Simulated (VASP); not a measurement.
# Settings for GaHCl₂: dipole of a molecule

GaHCl₂, molecule in box, 4 atoms in the cell. BLYP; PAW potentials Cl, Ga_d, H (PBE set). VASP 6.6.1.

Wanted: dipole moment within 0.02 D; HOMO under the vacuum level within 0.05 eV; forces within 0.02 eV/Å.

Starting geometry: molecule relaxed first with the same functional.

POSCAR of the starting run:
```
GaHCl2
1.0
   13.0800000000      0.0000000000      0.0000000000
    0.0000000000     13.0800000000      0.0000000000
    0.0000000000      0.0000000000     13.0800000000
Cl Ga H
2 1 1
Direct
    0.3845919509      0.4973125425      0.4467883200
    0.6154080491      0.3822930545      0.5532116800
    0.5433892126      0.5160107596      0.4882812965
    0.6012143011      0.6177069455      0.4727289260
```

The series start from vacuum between images (Å): 10; correction: IDIPOL 4 with LDIPOL; Cutoff ENCUT (eV): 370; SCF threshold EDIFF (eV): 1e-6; PREC: Accurate; LREAL: .FALSE.; ALGO: Normal; program: vasp_gam; NCORE: 1. Each series keeps the choices made before it, and each single choice may use up half of a tolerance.

## Vacuum between images (Å)

| Vacuum between images (Å) | Dipole moment (D) | HOMO under the vacuum level (eV) | Forces, largest deviation (eV/Å) | SCF iterations | Time (s) |
|---|---|---|---|---|---|
| 4 | 1.576 | 7.612 | 0.114 | 22 | 16 |
| 6 | 1.786 | 7.595 | 0.009 | 30 | 23 |
| 8 | 1.797 | 7.590 | 0.003 | 40 | 42 |
| 10 | 1.795 | 7.590 | 0.003 | 41 | 67 |
| 12 | 1.796 | 7.590 | 0.003 | 45 | 104 |
| 15 (reference) | 1.796 | 7.590 | 0.000 | 40 | 169 |

Chosen: 8, the loosest value from which every tighter one stays within half of the tolerance.

## Correction

| Correction | Dipole moment (D) | HOMO under the vacuum level (eV) | Forces, largest deviation (eV/Å) | SCF iterations | Time (s) |
|---|---|---|---|---|---|
| IDIPOL 4 with LDIPOL | 1.797 | 7.590 | 0.000 | 40 | 42 |
| IDIPOL 4 alone | 1.849 | 7.596 | 0.017 | 30 | 29 |
| IDIPOL 4, no DIPOL | no result | no result | no result | 120 | 164 |

Chosen: IDIPOL 4 with LDIPOL; no other choice that stays within half of the tolerance saves 30 % of the time.

## Cutoff ENCUT (eV)

| Cutoff ENCUT (eV) | Dipole moment (D) | HOMO under the vacuum level (eV) | Forces, largest deviation (eV/Å) | SCF iterations | Time (s) |
|---|---|---|---|---|---|
| 230 | 1.823 | 7.587 | 0.125 | 30 | 19 |
| 280 | 1.807 | 7.589 | 0.044 | 29 | 20 |
| 330 | 1.798 | 7.590 | 0.021 | 40 | 39 |
| 370 | 1.797 | 7.590 | 0.013 | 40 | 42 |
| 430 | 1.795 | 7.592 | 0.005 | 36 | 50 |
| 525 (reference) | 1.795 | 7.593 | 0.000 | 25 | 48 |

Chosen: 430.

## SCF threshold EDIFF (eV)

| SCF threshold EDIFF (eV) | Dipole moment (D) | HOMO under the vacuum level (eV) | Forces, largest deviation (eV/Å) | SCF iterations | Time (s) |
|---|---|---|---|---|---|
| 0.001 | 1.623 | 7.592 | 0.003 | 14 | 23 |
| 0.0001 | 1.797 | 7.592 | 0.000 | 18 | 26 |
| 1e-5 | 1.797 | 7.592 | 0.000 | 20 | 31 |
| 1e-6 | 1.795 | 7.592 | 0.000 | 36 | 50 |
| 1e-7 (reference) | 1.795 | 7.592 | 0.000 | 46 | 71 |

Chosen: 0.0001.

## PREC

| PREC | Dipole moment (D) | HOMO under the vacuum level (eV) | Forces, largest deviation (eV/Å) | SCF iterations | Time (s) |
|---|---|---|---|---|---|
| Accurate | 1.797 | 7.592 | 0.000 | 18 | 26 |
| Normal | 1.796 | 7.592 | 0.009 | 18 | 14 |

Chosen: Normal, the fastest of those that stay within half of the tolerance.

## LREAL

| LREAL | Dipole moment (D) | HOMO under the vacuum level (eV) | Forces, largest deviation (eV/Å) | SCF iterations | Time (s) |
|---|---|---|---|---|---|
| .FALSE. | 1.796 | 7.592 | 0.000 | 18 | 14 |
| Auto | 1.797 | 7.592 | 0.004 | 18 | 16 |

Chosen: .FALSE..

## ALGO

| ALGO | Dipole moment (D) | HOMO under the vacuum level (eV) | Forces, largest deviation (eV/Å) | SCF iterations | Time (s) |
|---|---|---|---|---|---|
| Normal | 1.796 | 7.592 | 0.000 | 18 | 14 |
| Fast | 1.795 | 7.591 | 0.003 | 17 | 13 |
| All | 1.794 | 7.592 | 0.007 | 14 | 15 |

Chosen: Normal.

## Program

| Program | Dipole moment (D) | HOMO under the vacuum level (eV) | Forces, largest deviation (eV/Å) | SCF iterations | Time (s) |
|---|---|---|---|---|---|
| vasp_gam | 1.796 | 7.592 | 0.000 | 18 | 14 |
| vasp_std | 1.796 | 7.592 | 0.000 | 18 | 14 |

Chosen: vasp_gam.

## NCORE

| NCORE | Dipole moment (D) | HOMO under the vacuum level (eV) | Forces, largest deviation (eV/Å) | SCF iterations | Time (s) |
|---|---|---|---|---|---|
| 1 | 1.796 | 7.592 | 0.000 | 18 | 14 |
| 2 | 1.797 | 7.592 | 0.000 | 18 | 12 |
| 4 | 1.797 | 7.592 | 0.000 | 18 | 12 |

Chosen: 1.

## All choices together

| Input | Dipole moment (D) | HOMO under the vacuum level (eV) | Forces, largest deviation (eV/Å) | Time (s) |
|---|---|---|---|---|
| program defaults, 6 A between images, energy correction only (naive) | 1.858 | 7.641 | 0.060 | 4.5 |
| chosen settings | 1.796 | 7.592 | 0.008 | 14 |
| reference settings throughout | 1.794 | 7.592 | 0.000 | 403 |

The tolerance is met.

## The input

INCAR:
```
SYSTEM = GaHCl2
AGGAC = 1.0
AGGAX = 1.0
ALDAC = 0.0
ALDAX = 1.0
ALGO = Normal
DIPOL = 0.5 0.5 0.5
EDIFF = 1E-4
ENCUT = 430
GGA = B5
IDIPOL = 4
ISMEAR = 0
ISYM = 0
LASPH = .True.
LCHARG = .False.
LDIPOL = .True.
LREAL = .False.
LVHAR = .True.
LWAVE = .False.
NELM = 120
PREC = Normal
SIGMA = 0.01
```

KPOINTS:
```
Automatic mesh
0
Gamma
  1 1 1
  0 0 0
```

POSCAR:
```
GaHCl2
1.0
   11.0800000000      0.0000000000      0.0000000000
    0.0000000000     11.0800000000      0.0000000000
    0.0000000000      0.0000000000     11.0800000000
Cl Ga H
2 1 1
Direct
    0.3637601731      0.4968274419      0.4371833236
    0.6362398269      0.3610463134      0.5628166764
    0.5512212005      0.5189007884      0.4861660071
    0.6194840306      0.6389536866      0.4678063494
```

Commands:
```
cat potpaw_PBE.64/Cl/POTCAR potpaw_PBE.64/Ga_d/POTCAR potpaw_PBE.64/H/POTCAR > POTCAR
mpirun -np 4 vasp_gam > vasp.out
```

The chosen input took VASP 6.6.1 14 s on 4 cores (Intel Xeon 6975P-C (Granite Rapids)), a shared host.

## An input that fails: too few electronic steps

The electronic loop stops at its limit of 5 steps.

Changes against the starting input:
```
- NELM = 120
+ NELM = 5
```
